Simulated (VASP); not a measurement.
# PbO (zincblende type (invented)) (I-4m2) in VASP: a series of runs

Runs on PbO (zincblende type (invented)). Level: PBE. Tasks: single point.

Program: VASP 6.6.1. These are calculated values, not measurements. Logs are shortened: lines on timing, memory, paths and dates and some standing lists are left out, and cuts for length are marked.

### 1 The cell of the first run

It takes space group I-4m2 (No. 119, tetragonal). The conventional cell has a = 4.005 Å, b = 4.005 Å, c = 5.692 Å, α = 90.00°, β = 90.00°, γ = 90.00°. Pb (site symmetry -4m2) has 4 O at 2.46 Å within 3.2 Å. Within 3.2 Å of O (site symmetry -4m2) lie 4 Pb at 2.46 Å.

### 2 Single point, PBE (strain zz of +0.005)

Contents of INCAR:

```
  PREC = Accurate
  ENCUT = 520
  EDIFF = 1E-6
  ISMEAR = 0
  SIGMA = 0.01
  LREAL = F
  LASPH = T
  NELM = 60
  ALGO = Normal
  ISIF = 2
  LWAVE = F
  LCHARG = F
  GGA = PE
  NBANDS = 17
```

Contents of KPOINTS:

```
Automatic mesh
0
Gamma
  8 8 8
```

Contents of POSCAR:

```
PbO
1.0
    0.0000000000      2.8319046313      2.8460641544
    2.8319046313      0.0000000000      2.8460641544
    2.8319046313      2.8319046313      0.0000000000
Pb O
1 1
Direct
    0.0000000000      0.0000000000      0.0000000000
    0.7500000000      0.7500000000      0.7500000000
```

Potentials or basis: VASP PAW PBE potentials, release 64 (Pb_d, O).

The run is started by

```console
> cat potpaw_PBE.64/Pb_d/POTCAR potpaw_PBE.64/O/POTCAR > POTCAR
> mpirun -np 1 vasp_std > vasp.out
```

OUTCAR:

```text
PREC = Accurate
   ENCUT = 520
   EDIFF = 1E-6
   ISMEAR = 0
   LREAL = F
   LASPH = T
   NELM = 60
   ISIF = 2
   GGA = PE

 ion  position               nearest neighbor table
   1  0.000  0.000  0.000-   2 2.46   2 2.46   2 2.46   2 2.46
   2  0.750  0.750  0.750-   1 2.46   1 2.46   1 2.46   1 2.46

  LATTYP: Found a body centered tetragonal cell.
 ALAT       =     4.0049179369
 C/A-ratio  =     1.4212846302

  Lattice vectors:

 A1 = (  -2.8319046313,   0.0000000000,   2.8460641544)
 A2 = (   2.8319046313,   0.0000000000,   2.8460641544)
 A3 = (   0.0000000000,   2.8319046313,  -2.8460641544)

Analysis of symmetry for initial positions (statically):
=====================================================================
 Subroutine PRICEL returns:
 Original cell was already a primitive cell.

 Routine SETGRP: Setting up the symmetry group for a
 body centered tetragonal supercell.

 Subroutine GETGRP returns: Found  8 space group operations
 (whereof  8 operations were pure point group operations)
 out of a pool of 16 trial point group operations.

The static configuration has the point symmetry D_2d.

Analysis of symmetry for dynamics (positions and initial velocities):
=====================================================================
 Subroutine PRICEL returns:
 Original cell was already a primitive cell.

 Routine SETGRP: Setting up the symmetry group for a
 body centered tetragonal supercell.

 Subroutine GETGRP returns: Found  8 space group operations
 (whereof  8 operations were pure point group operations)
 out of a pool of 16 trial point group operations.

The dynamic configuration has the point symmetry D_2d.

 Subroutine INISYM returns: Found  8 space group operations
 (whereof  8 operations are pure point group operations),
 and found     1 'primitive' translations

----------------------------------------------------------------------------------------

                                     Primitive cell

  volume of cell :      45.6491

  direct lattice vectors                    reciprocal lattice vectors
     0.000000000  2.831904631  2.846064154    -0.176559618  0.176559618  0.175681212
     2.831904631  0.000000000  2.846064154     0.176559618 -0.176559618  0.175681212
     2.831904631  2.831904631  0.000000000     0.176559618  0.176559618 -0.175681212

  length of vectors
     4.014942716  4.014942716  4.004917937     0.305303923  0.305303923  0.305303923

[... 79 lines left out ...]
   NELM   =     60;   NELMIN=  2; NELMDL= -5     # of ELM steps
   EDIFF  = 0.1E-05   stopping-criterion for ELM
   LREAL  =      F    real-space projection
   EDIFFG = 0.1E-04   stopping-criterion for IOM
   NSW    =      0    number of steps for IOM
   IBRION =     -1    ionic relax: 0-MD 1-quasi-New 2-CG
   NFREE  =      0    steps in history (QN), initial steepest desc. (CG)
   ISIF   =      2    stress and relaxation
   ISYM   =      2    0-nonsym 1-usesym 2-fastsym
   POTIM  = 0.5000    time-step for ionic-motion
   TEBEG  =    0.0;   TEEND  =   0.0 temperature during run
   PSTRESS=    0.0 pullay stress
   NELECT =      20.0000    total number of electrons
   NUPDOWN=      -1.0000    fix difference up-down
   EMIN   =  10.00;   EMAX   =-10.00  energy-range for DOS
   EFERMI =   0.00;   METHOD = LEGACY
   ISMEAR =     0;   SIGMA  =   0.01  broadening in eV -4-tet -1-fermi 0-gaus
   EFERMI_NEDOS =   21; number of points for ismear=-14 and -15
   IALGO  =     38    algorithm
   IMIX   =      4    mixing-type and parameters
     AMIX     =   0.40;   BMIX     =  1.00
     AMIX_MAG =   1.60;   BMIX_MAG =  1.00
  volume/ion in A,a.u.               =      22.82       154.03
  Fermi-wavevector in a.u.,A,eV,Ry     =   1.243390  2.349667 21.034876  1.546020
  Thomas-Fermi vector in A             =   2.377703
   LORBIT       =      0    0 simple, 1 ext, 2 COOP (PROOUT), +10 PAW based schemes
   GGA     = PE    functional components
   LHFCALC =     F    Hartree Fock is set to
   AEXX    =    0.0000 exact exchange contribution
   IVDW    =     0    specifies the selected vdW correction
   LEPSILON=     F    determine dielectric tensor
   LRPA    =     F    only Hartree local field effects (RPA)
 non-spin polarized calculation
 Gauss-broadening in eV      SIGMA  =   0.01
  energy-cutoff  :      520.00
  volume of cell :       45.65
 maximum number of plane-waves:      1251
 NGX is ok and might be reduce to    30
   NGX = 15   NGY = 15   NGZ = 15

 number of electron      20.0000011 magnetization

 Free energy of the ion-electron system (eV)
  ---------------------------------------------------
  ext. energy  EPLUGINS =         0.00000000
  ---------------------------------------------------
  free energy    TOTEN  =       -10.35500436 eV

  energy without entropy =      -10.35500436  energy(sigma->0) =      -10.35500436

 E-fermi :   4.2944     XC(G=0):  -9.1348

 val. band max:        4.2501428335   @ k =  -0.2500   0.5000   0.2500
 cond. band min:       4.7808775965   @ k =   0.5000   0.0000   0.5000
 fundamental gap:      0.5307347630
 Fermi energy:         4.2943593134

 k-point     1 :       0.0000    0.0000    0.0000
  band No.  band energies     occupation
      1     -13.1210      2.00000
      2     -12.0971      2.00000
      3     -12.0933      2.00000
      4     -12.0933      2.00000
      5     -12.0149      2.00000
      6     -12.0143      2.00000
[... 457 lines left out ...]
      4     -12.0122      2.00000
      5     -11.9848      2.00000
      6     -11.5235      2.00000
[... 9 lines left out ...]
     16      16.6878      0.00000
     17      17.7539      0.00000

 [... further k-points ...]

------------------------ aborting loop because EDIFF is reached ----------------------------------------

  FORCE on cell =-STRESS in cart. coord.  units (eV):
  Direction    XX          YY          ZZ          XY          YZ          ZX
  --------------------------------------------------------------------------------------
  -------------------------------------------------------------------------------------
  Total       -0.0889422     -0.0889422     -0.1048850      0.0000000     -0.0000000      0.0000000
  in kB       -3.1216660     -3.1216660     -3.6812213      0.0000000     -0.0000000      0.0000000
  external PRESSURE =      -3.3081844 kB  Pullay stress =       0.0000000 kB

 VOLUME and BASIS-vectors are now :
 -----------------------------------------------------------------------------
  energy-cutoff  :      520.00
  volume of cell :       45.65
      direct lattice vectors                 reciprocal lattice vectors
     0.000000000  2.831904631  2.846064154    -0.176559618  0.176559618  0.175681212
     2.831904631  0.000000000  2.846064154     0.176559618 -0.176559618  0.175681212
     2.831904631  2.831904631  0.000000000     0.176559618  0.176559618 -0.175681212

 POSITION                                       TOTAL-FORCE (eV/Angst)
 -----------------------------------------------------------------------------------
      0.00000      0.00000      0.00000        -0.000000     -0.000000     -0.000000
      4.24786      4.24786      4.26910         0.000000      0.000000      0.000000
 -----------------------------------------------------------------------------------
    total drift:                               -0.000000     -0.000000      0.000000

  FREE ENERGIE OF THE ION-ELECTRON SYSTEM (eV)
  ---------------------------------------------------
  free  energy   TOTEN  =       -10.3550043635 eV

  energy  without entropy=      -10.3550043635  energy(sigma->0) =      -10.35500436
```

OSZICAR:

```text
N       E                     dE             d eps       ncg     rms          rms(c)
DAV:   1     0.178823479239E+03    0.17882E+03   -0.10063E+04  2014   0.131E+03
DAV:   2     0.217790228225E+01   -0.17665E+03   -0.16765E+03  2120   0.345E+02
DAV:   3    -0.126020573342E+02   -0.14780E+02   -0.14689E+02  2483   0.107E+02
DAV:   4    -0.129397219310E+02   -0.33766E+00   -0.33746E+00  2481   0.179E+01
DAV:   5    -0.129507511506E+02   -0.11029E-01   -0.11029E-01  2752   0.315E+00    0.915E+00
DAV:   6    -0.107104414519E+02    0.22403E+01   -0.17584E+01  3028   0.299E+01    0.556E+00
DAV:   7    -0.103812793368E+02    0.32916E+00   -0.27066E+00  2436   0.127E+01    0.162E+00
DAV:   8    -0.105044151236E+02   -0.12314E+00   -0.99057E-01  2129   0.922E+00    0.238E+00
DAV:   9    -0.103542952150E+02    0.15012E+00   -0.28091E-01  2179   0.561E+00    0.378E-01
DAV:  10    -0.103548566634E+02   -0.56145E-03   -0.12977E-02  2284   0.844E-01    0.106E-01
DAV:  11    -0.103550352574E+02   -0.17859E-03   -0.61271E-04  2275   0.204E-01    0.546E-02
DAV:  12    -0.103550052250E+02    0.30032E-04   -0.46738E-04  2997   0.171E-01    0.230E-02
DAV:  13    -0.103550032451E+02    0.19799E-05   -0.77460E-05  2195   0.864E-02    0.321E-03
DAV:  14    -0.103550043004E+02   -0.10553E-05   -0.39070E-06  2522   0.185E-02    0.124E-03
DAV:  15    -0.103550043635E+02   -0.63102E-07   -0.37158E-07  1241   0.518E-03
   1 F= -.10355004E+02 E0= -.10355004E+02  d E =-.142481E-12
```

Wall time 50 s (1 thread of Intel Xeon Platinum 8259CL at 2.50GHz (Skylake/Cascade Lake), shared host); peak memory 0.2 GiB.

Results:

* Free energy: -10.3550 eV
* Pressure: -0.3 GPa
* Band gap on the k mesh: 0.53 eV (least direct gap 0.71 eV)

Levels at points of the mesh, in eV from the valence-band top:
```csv
k point,band 7,band 8,band 9,band 10,band 11,band 12,band 13,band 14
"(0.00, 0.00, 0.00)",-6.83,-2.11,-2.09,-2.09,5.16,5.16,5.17,7.95
"(0.50, 0.00, 0.00)",-7.70,-2.55,-2.53,-2.14,2.45,5.35,5.38,8.70
"(0.50, 0.50, 0.00)",-7.73,-3.27,-3.27,-0.17,0.53,5.75,5.75,6.42
"(0.50, 0.00, 0.50)",-7.70,-3.28,-3.28,-0.19,0.53,5.71,5.76,6.42
```

Caveat: the cell differs from its parent crystal (strain zz of +0.005); spin-orbit coupling is left out, which moves the levels of the heavy elements. A k mesh can miss the band edges.

### 3 Single point, PBE (strain zz of -0.005)

Contents of INCAR:

```
SYSTEM = PbO
PREC = Accurate ; ENCUT = 520
EDIFF = 1E-6 ; ISMEAR = 0
SIGMA = 0.01 ; LREAL = .FALSE.
LASPH = .TRUE. ; NELM = 100
ALGO = Normal ; ISIF = 2
LWAVE = .FALSE. ; LCHARG = .FALSE.
GGA = PE ; NBANDS = 17
```

Contents of KPOINTS:

```
Automatic mesh
0
G
  8 8 8
  0 0 0
```

Contents of POSCAR:

```
PbO
1.0
    0.0000000000      2.8319046313      2.8177451081
    2.8319046313      0.0000000000      2.8177451081
    2.8319046313      2.8319046313      0.0000000000
Pb O
1 1
Direct
    0.0000000000      0.0000000000      0.0000000000
    0.7500000000      0.7500000000      0.7500000000
```

Potentials or basis: VASP PAW PBE potentials, release 64 (Pb_d, O).

The run is started by

```console
> cat potpaw_PBE.64/Pb_d/POTCAR potpaw_PBE.64/O/POTCAR > POTCAR
> mpirun -np 1 vasp_std > vasp.out
```

It took 48 s on 1 thread of Intel Xeon Platinum 8259CL at 2.50GHz (Skylake/Cascade Lake), shared host; peak memory 0.19 GiB.

Results (log left out):

```
Free energy            : -10.3547 eV
Pressure               : 0.3 GPa
Band gap on the k mesh : 0.50 eV (least direct gap 0.69 eV)
```

Levels at points of the mesh, in eV from the valence-band top:
| k point | band 7 | band 8 | band 9 | band 10 | band 11 | band 12 | band 13 | band 14 |
| --- | --- | --- | --- | --- | --- | --- | --- | --- |
| (0.00, 0.00, 0.00) | -6.83 | -2.15 | -2.15 | -2.14 | 5.18 | 5.19 | 5.19 | 8.00 |
| (0.50, 0.00, 0.00) | -7.75 | -2.60 | -2.59 | -2.16 | 2.44 | 5.37 | 5.40 | 8.71 |
| (0.50, 0.50, 0.00) | -7.73 | -3.35 | -3.35 | -0.20 | 0.50 | 5.76 | 5.76 | 6.41 |
| (0.50, 0.00, 0.50) | -7.76 | -3.34 | -3.33 | -0.18 | 0.51 | 5.75 | 5.80 | 6.41 |

Caveat: the cell differs from its parent crystal (strain zz of -0.005); spin-orbit coupling is left out, which moves the levels of the heavy elements.
